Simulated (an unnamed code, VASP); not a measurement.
**Cross-check of NaGeCl3 between VASP and the unnamed code**

One calculation is typed for both programs; each brings its own data sets. How far apart do they land? The cell is generated by rule, not measured, and may not be a known phase. The cell is taken from a series of runs on this material, whose earlier steps may have relaxed, scaled, displaced or heated it; both programs get it as it stands.

Program: the unnamed code. Level of theory: plane waves, with VASP 6.6.1 beside it; PBEsol. Results are calculated unless marked as measured.

The structure was built from a prototype and need not be the compound's stable phase.

## 1. The structure

Symmetry: Pm-3m, No. 221, cubic system. The conventional cell has a = 5.132 Å, b = 5.132 Å, c = 5.132 Å, α = 90.00°, β = 90.00°, γ = 90.00°. Na has 12 Cl at 3.63 Å nearest. Ge has 6 Cl at 2.57 Å nearest. Nearest to Cl lie 2 Ge at 2.57 Å. Farther neighbours and most contacts between anions are not listed.

## 2. The unnamed code: zone-centre phonons, PBEsol

The unnamed code runs on its default PAW (the set named soft_2) files.

Second derivatives magnify differences that forces hide, and they need a tight electronic threshold.

Input file input.yaml:

```yaml
crystal:
  lattice:
    - [5.1317724219, 0.0, 0.0]
    - [0.0, 5.1317724219, 0.0]
    - [0.0, 0.0, 5.1317724219]
  atoms:
    - { symbol: Na, position: [0.0, 0.0, 0.0] }
    - { symbol: Ge, position: [0.5, 0.5, 0.5] }
    - { symbol: Cl, position: [0.5, 0.5, 0.0] }
    - { symbol: Cl, position: [0.5, 0.0, 0.5] }
    - { symbol: Cl, position: [0.0, 0.5, 0.5] }
kpoints:
  mp_grid: { grid: [6, 6, 6] }
hamiltonian:
  xc: pbesol
scf:
  occupations: { method: fixed }
output:
  eigenvalues: true
phonons:
  method: dfpt
  dielectric: true
  rigid_motions: translations
```

Started as:

```bash
> dft run input.yaml --threads 8 --pin off --max-ram 14336MiB --backend cpu --events-out ev --progress --plain --runs-dir out
```

Numbers of over 12 decimals in the logs are rounded to 6 here.

Log:

```text
Engine: dft, aarch64-unknown-linux-gnu
Pseudopotentials: kind: paw
Pseudopotential: Na, paw, valence charge 9, recommended cutoff 420 eV (normal), Na.paw
Pseudopotential: Ge, paw, valence charge 14, recommended cutoff 420 eV (normal), Ge.paw
Pseudopotential: Cl, paw, valence charge 7, recommended cutoff 420 eV (normal), Cl.paw
Functional definition: PBEsol
  exchange = pbesol_x
  correlation = pbesol_c
Crystal: 5 atoms, lattice volume = 135.146 Å³
Basis set: ecut = 420 eV, 2601 PW (Γ), exchange–correlation on 72×72×72 points (8 copies of the dense FFT grid, shifted against one another)
Bands: 27, of which v1, the nominal top of the filled ones, is band 22 counted from 1 (21 counted from 0)
Symmetry: 48 space group operations
k-points: 80 of 216 (irreducible under 2 space group operations, time reversal used)
Non-local potential: Na, projectors of the file, l = 0: 3, l = 1: 2, l = 2: 1
Non-local potential: Ge, projectors of the file, l = 0: 2, l = 1: 2, l = 2: 3, l = 3: 1
Non-local potential: Cl, projectors of the file, l = 0: 2, l = 1: 2, l = 2: 2
PAW form: soft (Blöchl's): semilocal exchange-correlation on the pseudo side does not see the compensation charge
PAW frozen core: Na, regenerated for the run's functional, and the local potential with it (the file was generated under x = pbe(κ = 0.804, μ = 0.219515), c = pbe(β = 0.066725))
PAW frozen core: Ge, regenerated for the run's functional, and the local potential with it (the file was generated under x = pbe(κ = 0.804, μ = 0.219515), c = pbe(β = 0.066725))
PAW frozen core: Cl, regenerated for the run's functional, and the local potential with it (the file was generated under x = pbe(κ = 0.804, μ = 0.219515), c = pbe(β = 0.066725))
PAW one-centre angular grid: Na, 110 points (default); XC on 64 Gauss nodes
PAW one-centre angular grid: Ge, 590 points (default); XC on 64 Gauss nodes
PAW one-centre angular grid: Cl, 110 points (default); XC on 64 Gauss nodes
Initial density: superposition of atomic densities (neutral atoms: chi_scale 0, normalization atom), corrected by the library's trained network
Initial wavefunctions: pseudopotential atomic-orbital guess
Functional: x = pbesol(κ = 0.804, μ = 0.123457), c = pbesol(β = 0.046)
SCF iter   1: F=—  HF=-8917.146548 eV  |F-HF|=—  |Δ(HF+E_count)|=         —  Δρ=2.60e-3  dr2=1.07e-2  ethr=1.77e-3  ⟨swp⟩=4.8  Hψ=8051  notcnv=0  defer=183
preconditioner: auto → Resta (q_TF=auto, 2.263 Å⁻¹)  ε∞=3.4  [insulator: Δε(μ)=0.340 eV  Ē_g=10.564 eV  n_scr=26 (ndim 8)  ℏωp=16.3 eV  f_vac=0.182  ε∞_Penn≈3.4]
SCF iter   2: F=—  HF=-8917.140619 eV  |F-HF|=—  |Δ(HF+E_count)|=   5.93e-3  Δρ=1.30e-3  dr2=2.58e-3  ethr=2.42e-5  ⟨swp⟩=2.1  Hψ=4024  notcnv=0  defer=237
SCF iter   3: F=—  HF=-8917.139960 eV  |F-HF|=—  |Δ(HF+E_count)|=   6.59e-4  Δρ=2.49e-4  dr2=1.30e-4  ethr=5.87e-6  ⟨swp⟩=3.0  Hψ=3990  notcnv=0  defer=236
SCF iter   4: F=—  HF=-8917.139945 eV  |F-HF|=—  |Δ(HF+E_count)|=   1.51e-5  Δρ=1.30e-4  dr2=2.45e-5  ethr=2.95e-7  ⟨swp⟩=2.0  Hψ=3893  notcnv=0  defer=210
SCF iter   5: F=—  HF=-8917.139935 eV  |F-HF|=—  |Δ(HF+E_count)|=   9.74e-6  Δρ=5.03e-5  dr2=4.42e-6  ethr=5.57e-8  ⟨swp⟩=2.0  Hψ=3840  notcnv=0  defer=85
SCF iter   6: F=—  HF=-8917.139934 eV  |F-HF|=—  |Δ(HF+E_count)|=   1.47e-6  Δρ=1.88e-5  dr2=7.85e-7  ethr=1.01e-8  ⟨swp⟩=2.0  Hψ=3720  notcnv=0  defer=80
SCF iter   7: F=—  HF=-8917.139934 eV  |F-HF|=—  |Δ(HF+E_count)|=   2.97e-8  Δρ=6.30e-6  dr2=5.78e-8  ethr=1.78e-9  ⟨swp⟩=2.0  Hψ=3505  notcnv=0  defer=80
SCF iter   8: F=—  HF=-8917.139934 eV  |F-HF|=—  |Δ(HF+E_count)|=   1.63e-8  Δρ=3.48e-6  dr2=9.94e-9  ethr=1.31e-10  ⟨swp⟩=2.0  Hψ=3746  notcnv=0  defer=80
SCF iter   9: F=—  HF=-8917.139934 eV  |F-HF|=—  |Δ(HF+E_count)|=   1.73e-9  Δρ=3.77e-7  dr2=1.58e-10  ethr=2.26e-11  ⟨swp⟩=2.1  Hψ=3473  notcnv=0  defer=80
SCF iter  10: F=-8917.139934 eV  HF=-8917.139934 eV  |F-HF|=0.00e0  |Δ(HF+E_count)|=  3.29e-10  Δρ=5.70e-8  dr2=4.61e-12  ethr=1.00e-12  ⟨swp⟩=12.2  Hψ=12336  notcnv=0
SCF 1 converged in 10 iterations: F = -8917.139934 eV  dr2 = 4.61e-12
  greatest PAW one-centre occupation: 0.999 electrons in one spin orbital (limit 2), on the Na atom at site 0 (counted from 0), in its partial waves of l = 0
NSCF: frozen V_eff on 6 k-points
DFPT response loops at Γ: preconditioner auto → none (the input reference at scf.mixing.eps_inf says where Resta's filter doesn't serve); β = 0.50; Broyden in place of MSR1
── the response to a field inside a basis, on 8×8×8 k-points: an SCF that follows is theirs, and a resumed run solves both again ──
Bands: 23, of which v1, the nominal top of the filled ones, is band 22 counted from 1 (21 counted from 0)
k-points: 20
Initial density: handed on by an earlier stage of this run
Initial wavefunctions: pseudopotential atomic-orbital guess (no wavefunctions were taken with the density)
Eigensolver: Dense (20 Hₖ)
SCF iter   1: F=—  HF=-8917.132883 eV  |F-HF|=—  |Δ(HF+E_count)|=         —  Δρ=2.79e-4  dr2=8.26e-5  ethr=1.00e-1
preconditioner: auto → Resta (q_TF=auto, 2.263 Å⁻¹)  ε∞=4.3  [insulator: Δε(μ)=0.415 eV  Ē_g=8.960 eV  n_scr=26 (ndim 8)  ℏωp=16.3 eV  f_vac=0.177  ε∞_Penn≈4.3]
SCF iter   2: F=—  HF=-8917.132867 eV  |F-HF|=—  |Δ(HF+E_count)|=   1.59e-5  Δρ=1.50e-4  dr2=1.84e-5  ethr=1.88e-7
SCF iter   3: F=—  HF=-8917.132865 eV  |F-HF|=—  |Δ(HF+E_count)|=   2.17e-6  Δρ=2.49e-5  dr2=7.23e-7  ethr=4.18e-8
SCF iter   4: F=—  HF=-8917.132865 eV  |F-HF|=—  |Δ(HF+E_count)|=   2.26e-7  Δρ=8.45e-6  dr2=1.33e-7  ethr=1.64e-9
SCF iter   5: F=-8917.132865 eV  HF=-8917.132865 eV  |F-HF|=8.99e-10  |Δ(HF+E_count)|=   3.43e-8  Δρ=3.02e-6  dr2=2.61e-8  ethr=3.03e-10
SCF 1 converged in 5 iterations: F = -8917.132865 eV  dr2 = 2.61e-8
DFPT response loops at Γ: mixed as the last ones told, above
WARN: field response: ε∞ stands inside a basis, on 8×8×8 points; the force constants stand on the 6×6×6 k-mesh, whose period is 7.76 times the interband length at k = (-0.5000, -0.5000, -0.5000), direct gap 0.361 eV, under 14: take them and everything formed from them as unconverged, and compare with a denser kpoints.mp_grid
SCF converged after 10 iterations
Free energy (F): -8917.139934 eV
Harris-Foulkes:  -8917.139934 eV  (|F-HF|=0.00e0)
Internal energy: -8917.139934 eV  (E = F + TS)
E sigma→0 (E₀):  -8917.139934 eV
Fermi energy:    4.558394 eV
--- Per-component energies (eV) ---
  E_band       = -513.575527
  E_kinetic    = 711.673744
  E_local      = -5097.437221  (includes V_loc(G=0)·N_el)
  E_nonlocal   = 616.422522
  E_hartree    = 2031.809195
  E_xc         = -430.654039
  E_vxc        = -477.304268  (∫ρ·V_xc dr)
  E_paw        = -4150.472661  (= ΣΔE_a)
  E_vpaw       = -330.549200  (= ΣTr[D̂ρ^β])
  E_aug_tail   = 0.000532  (compensation charges beyond the density's cutoff)
  E_ewald      = -2599.689931
  E_core_change = 1.207926  (= ΣΔE_core)
  E_smearing   = -0.000000  (= −TS)
  E_closure    = -0.000000  (closes the sum)
  Σ components = -8917.139934   (vs F -8917.139934, Δ=0.00e0)
--- Band table (eV; the first three rows and the last of 80) ---
  k-point 0: bands = [... 18 lower, 0.7072, 0.7881, 0.7881, 0.7881, 5.4204, 9.4726, 9.4726, 9.4818, ... 1 higher]
  k-point 1: bands = [... 18 lower, 0.6640, 0.7651, 0.7651, 0.8284, 5.7173, 9.0287, 9.2767, 9.4144, ... 1 higher]
  k-point 2: bands = [... 18 lower, 0.5804, 0.7638, 0.7638, 1.3674, 6.4483, 7.1180, 8.5864, 9.4073, ... 1 higher]
  k-point 79: bands = [... 18 lower, 1.3598, 1.3598, 1.3598, 4.5584, 4.9194, 4.9194, 4.9194, 6.3895, ... 1 higher]
--- Phonons (Γ-DFPT): 4 representative perturbations + reference, on 80 of 216 k-points (Σ response iterations 12) ---
  k mesh reduced under 2 symmetry operations, with k and −k counted as one. Each operation leaves every solved perturbation unchanged. A smaller set is not considered because the run solves the response to a homogeneous field
  ASR residual: 2.994e-5 → 0.000e0 eV/Å²; symmetrization residual: 9.492e-6 eV/Å²
  ASR residual per site (eV/Å²): 2.39e-5 1.95e-5 2.99e-5 2.99e-5 2.99e-5
  Γ frequencies (cm⁻¹): -90.60 -90.60 -90.60 -45.97 -45.97 -45.97 0.00 0.00 0.00 26.85 26.85 26.85 91.47 91.47 91.47
  ε∞ (high-frequency dielectric tensor):
        7.441758    -0.000000     0.000000
       -0.000000     7.441758     0.000000
        0.000000     0.000000     7.441758
  softest optical mode at Γ: -90.60 cm⁻¹; the repairs (sum rule, projections) moved no ω² at Γ by more than (1.40 cm⁻¹)²
  Born effective charges Z* (e; rows j = field, columns β = displacement):
    site 0:
         1.31109   -0.00000   -0.00000
        -0.00000    1.31109    0.00000
        -0.00000    0.00000    1.31109
    site 1:
         5.04423    0.00000   -0.00000
        -0.00000    5.04423    0.00000
        -0.00000    0.00000    5.04423
    site 2:
        -0.54799   -0.00000   -0.00000
         0.00000   -0.54799    0.00000
        -0.00000    0.00000   -5.25934
    site 3:
        -0.54799    0.00000   -0.00000
        -0.00000   -5.25934    0.00000
        -0.00000    0.00000   -0.54799
    site 4:
        -5.25934   -0.00000    0.00000
        -0.00000   -0.54799    0.00000
         0.00000    0.00000   -0.54799
  Z* charge neutrality: 5.836e-3 e pre-enforcement
  solved inside a basis spanned on kpoints, on 8×8×8 k-points transformed towards the longest dipole: ε∞ is read to err by 3.4e-2, Z* by 6.1e-2 e (field_mesh: kpoints solves on kpoints); Z* is corrected for what the basis lacks
  optical modes at Γ without the LO–TO term, one row a degenerate level:
      ω (cm⁻¹)  modes    IR ((D/Å)²/amu)
        -90.60      3             8.1354
        -45.97      3            76.3878
         26.85      3             0.0000
         91.47      3             0.0759
  optical modes at Γ + LO–TO along q̂ = [1.0000, 0.0000, 0.0000]:
      ω (cm⁻¹)  modes    IR ((D/Å)²/amu)
        -90.60      2             5.4236
        -87.59      1             0.0217
[...]
optical modes at Γ + LO–TO along q̂ = [0.0000, 1.0000, 0.0000]:
      ω (cm⁻¹)  modes    IR ((D/Å)²/amu)
[...]
239.09      1            28.1767
  optical modes at Γ + LO–TO along q̂ = [0.0000, 0.0000, 1.0000]:
      ω (cm⁻¹)  modes    IR ((D/Å)²/amu)
        -90.60      2             5.4236
        -87.59      1             0.0217
        -45.97      2            50.9252
         26.85      3             0.0000
         91.40      1             0.0012
         91.47      2             0.0506
        239.09      1            28.1767
```

The job ended after 61 s (8 threads of Arm Neoverse N1, shared host; peak memory 1.5 GiB).

Reading the cycles: dr2 is the Hartree energy of the density residual (eV), the measure of convergence; HF is the Harris–Foulkes estimate of the energy, which meets the free energy F at convergence.

(Continued in part 2 of 3.)

[Lines on the potential files, build, host, timing and source positions are cut from VASP's logs without a mark.]

[Logs are printed without paths, hosts, clocks, repeated set-up lines and the standing remarks that a program may print on its own settings, such as how far it seeks lower states.]

[Hosts, paths, dates, database ids (printed as entryN), source tags and the programs' standing remarks are cut or masked in the printed files.]

[VASP runs that did not converge can be left out without a line of their own.]
